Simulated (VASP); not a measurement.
Calculation: LDA (Ceperley-Alder, Perdew-Zunger), VASP's LDA PAW potentials (set 64) (plane waves; VASP 6.6.1).

VASP input:

KPOINTS:
```
K-points
0
Gamma
  8 8 5
0 0 0
```

### POSCAR
```
Mg3Sb2
1.0
  2.1902685511  -3.7936566067   0.0000000000
  2.1902685511   3.7936566067   0.0000000000
  0.0000000000   0.0000000000   6.8845683757
Mg Sb
3 2
Cart
  4.3805371022   0.0000000000   0.0000000000
  2.1902685511   1.2645547313   4.3489180182
  2.1902685511  -1.2645547313   2.5356503575
  2.1902685511   1.2645547313   1.5144733374
  2.1902685511  -1.2645547313   5.3700950383
```

### INCAR
```
SYSTEM = Mg3Sb2
PREC = Accurate
ENCUT = 500
EDIFF = 1E-6
NELM = 100
ALGO = Normal
LREAL = .FALSE.
LASPH = .TRUE.
ISMEAR = 1
SIGMA = 0.1
LMAXMIX = 4
LWAVE = .FALSE.
LCHARG = .FALSE.
IBRION = 2
ISIF = 3
NSW = 40
EDIFFG = -0.02
PSTRESS = 50
```

POTCAR, in this order: Mg Sb (LDA.64 set). Program: vasp_std.

What VASP printed:

**OUTCAR**
```
 ion  position               nearest neighbor table
   1  0.000  0.000  0.000-   4 2.95   5 2.95   5 2.95   4 2.95   5 2.95   4 2.95   2 3.58   3 3.58
                             3 3.58   2 3.58   2 3.58   3 3.58
   2  0.333  0.667  0.632-   5 2.73   5 2.73   5 2.73   4 2.83   3 3.11   3 3.11   3 3.11   1 3.58
                             1 3.58   1 3.58
   3  0.667  0.333  0.368-   4 2.73   4 2.73   4 2.73   5 2.83   2 3.11   2 3.11   2 3.11   1 3.58
                             1 3.58   1 3.58
   4  0.333  0.667  0.220-   3 2.73   3 2.73   3 2.73   2 2.83   1 2.95   1 2.95   1 2.95
   5  0.667  0.333  0.780-   2 2.73   2 2.73   2 2.73   3 2.83   1 2.95   1 2.95   1 2.95
  LATTYP: Found a hexagonal cell.
 ALAT       =     4.3805372702
 C/A-ratio  =     1.5716264812
 Subroutine PRICEL returns:
 Original cell was already a primitive cell.
 Subroutine GETGRP returns: Found 12 space group operations
The static configuration has the point symmetry D_3d.
The dynamic configuration has the point symmetry D_3d.
 Subroutine INISYM returns: Found 12 space group operations
 Subroutine IBZKPT returns following result:
 Found     40 irreducible k-points:

 Following reciprocal coordinates:
            Coordinates               Weight
  0.000000  0.000000  0.000000      1.000000
  0.125000  0.000000  0.000000      6.000000
  0.250000  0.000000  0.000000      6.000000
  0.375000 -0.000000  0.000000      6.000000
  0.500000  0.000000  0.000000      3.000000
  0.125000  0.125000  0.000000      6.000000
  0.250000  0.125000  0.000000     12.000000
  0.375000  0.125000  0.000000     12.000000
  0.250000  0.250000  0.000000      6.000000
  0.375000  0.250000  0.000000      6.000000
  0.000000  0.000000  0.200000      2.000000
  0.125000  0.000000  0.200000      6.000000
  0.000000  0.125000  0.200000      6.000000
  0.250000  0.000000  0.200000      6.000000
  0.000000  0.250000  0.200000      6.000000
  0.375000 -0.000000  0.200000      6.000000
 -0.000000  0.375000  0.200000      6.000000
...
```

File OSZICAR:
```
       N       E                     dE             d eps       ncg     rms          rms(c)
DAV:   1     0.553182632398E+02    0.55318E+02   -0.52274E+03   960   0.991E+02
DAV:   2    -0.132126057405E+02   -0.68531E+02   -0.63835E+02  1248   0.148E+02
DAV:   3    -0.175175039864E+02   -0.43049E+01   -0.41418E+01  1236   0.400E+01
DAV:   4    -0.175868083673E+02   -0.69304E-01   -0.69275E-01  1148   0.558E+00
DAV:   5    -0.175878378933E+02   -0.10295E-02   -0.10294E-02  1188   0.819E-01    0.495E+00
DAV:   6    -0.170693174758E+02    0.51852E+00   -0.67627E-01  1040   0.390E+00    0.304E+00
DAV:   7    -0.169479584787E+02    0.12136E+00   -0.45557E-01  1104   0.326E+00    0.107E+00
DAV:   8    -0.169430545902E+02    0.49039E-02   -0.21390E-02  1068   0.932E-01    0.447E-02
DAV:   9    -0.169429899405E+02    0.64650E-04   -0.80922E-04  1168   0.211E-01    0.315E-02
DAV:  10    -0.169429948163E+02   -0.48759E-05   -0.67160E-05  1128   0.561E-02    0.109E-02
DAV:  11    -0.169429964518E+02   -0.16354E-05   -0.51713E-06  1112   0.145E-02    0.316E-03
DAV:  12    -0.169429961413E+02    0.31051E-06   -0.19298E-06   748   0.784E-03
   1 F= -.13372558E+02 E0= -.13372726E+02  d E =-.133726E+02
       N       E                     dE             d eps       ncg     rms          rms(c)
DAV:   1    -0.169436553799E+02   -0.65893E-03   -0.59529E-04  1108   0.154E-01    0.138E-02
DAV:   2    -0.169436444561E+02    0.10924E-04   -0.27042E-05  1148   0.357E-02    0.781E-03
DAV:   3    -0.169436396639E+02    0.47921E-05   -0.11622E-05  1168   0.187E-02    0.157E-03
DAV:   4    -0.169436396108E+02    0.53122E-07   -0.98863E-07   600   0.664E-03
   2 F= -.13372651E+02 E0= -.13372820E+02  d E =-.932614E-04
       N       E                     dE             d eps       ncg     rms          rms(c)
DAV:   1    -0.169453562328E+02   -0.17166E-02   -0.44192E-03  1100   0.420E-01    0.378E-02
DAV:   2    -0.169452730103E+02    0.83223E-04   -0.20145E-04  1144   0.972E-02    0.216E-02
DAV:   3    -0.169452367209E+02    0.36289E-04   -0.88867E-05  1196   0.516E-02    0.430E-03
DAV:   4    -0.169452363732E+02    0.34769E-06   -0.82994E-06  1032   0.184E-02
   3 F= -.13372755E+02 E0= -.13372921E+02  d E =-.197182E-03
```

File OUTCAR:
```
------------------------ aborting loop because EDIFF is reached ----------------------------------------
  FORCE on cell =-STRESS in cart. coord.  units (eV):
  Direction    XX          YY          ZZ          XY          YZ          ZX
  --------------------------------------------------------------------------------------
  Total        3.5630894      3.5630898      3.5058668     -0.0000000      0.0000000      0.0000000
  in kB       49.8685525     49.8685589     49.0676727     -0.0000000      0.0000000      0.0000000
  external PRESSURE =      -0.3984053 kB  Pullay stress =      50.0000000 kB
  volume of cell :      114.47
      direct lattice vectors                 reciprocal lattice vectors
     2.188374055 -3.790375292 -0.000000000     0.228480135 -0.131913059 -0.000000000
     2.188374055  3.790375292  0.000000000     0.228480135  0.131913059  0.000000000
     0.000000000 -0.000000000  6.900439780     0.000000000 -0.000000000  0.144918300
 POSITION                                       TOTAL-FORCE (eV/Angst)
 -----------------------------------------------------------------------------------
      0.00000     -0.00000     -0.00000        -0.000000     -0.000000     -0.000000
      2.18837      1.26346      4.35465        -0.000000      0.000000     -0.016024
      2.18837     -1.26346      2.54579         0.000000     -0.000000      0.016024
      2.18837      1.26346      1.51708         0.000000      0.000000      0.005348
      2.18837     -1.26346      5.38336        -0.000000      0.000000     -0.005348
 -----------------------------------------------------------------------------------
    total drift:                               -0.000000     -0.000000      0.000000
  FREE ENERGIE OF THE ION-ELECTRON SYSTEM (eV)
  ---------------------------------------------------
  free  energy   TOTEN  =       -16.9452363732 eV

  energy  without entropy=      -16.9457342247  energy(sigma->0) =      -16.94540232
  enthalpy is  TOTEN    =       -13.3727551301 eV   P V=        3.5724812431

 reached required accuracy - stopping structural energy minimisation
```
(Selected blocks of OUTCAR.)

File CONTCAR:
```
Mg3Sb2
   1.00000000000000
     2.1883740546015220   -3.7903752918380267   -0.0000000000000000
     2.1883740546015220    3.7903752918380267    0.0000000000000000
     0.0000000000000000   -0.0000000000000000    6.9004397800536035
  Mg              Sb
     3     2
Direct
     0.0000000000000000    0.0000000000000000    0.0000000000000000
     0.3333330000000032    0.6666669999999968    0.6310683535457493
     0.6666669999999968    0.3333330000000032    0.3689316464542508
     0.3333330000000032    0.6666669999999968    0.2198528727157848
     0.6666669999999968    0.3333330000000032    0.7801471272842151
```

The compound is Mg3Sb2 in the a-la2o3 structure. This run relaxes it under an external pressure of 5 GPa. Symmetry was kept, so distortions that lower it aren't found.
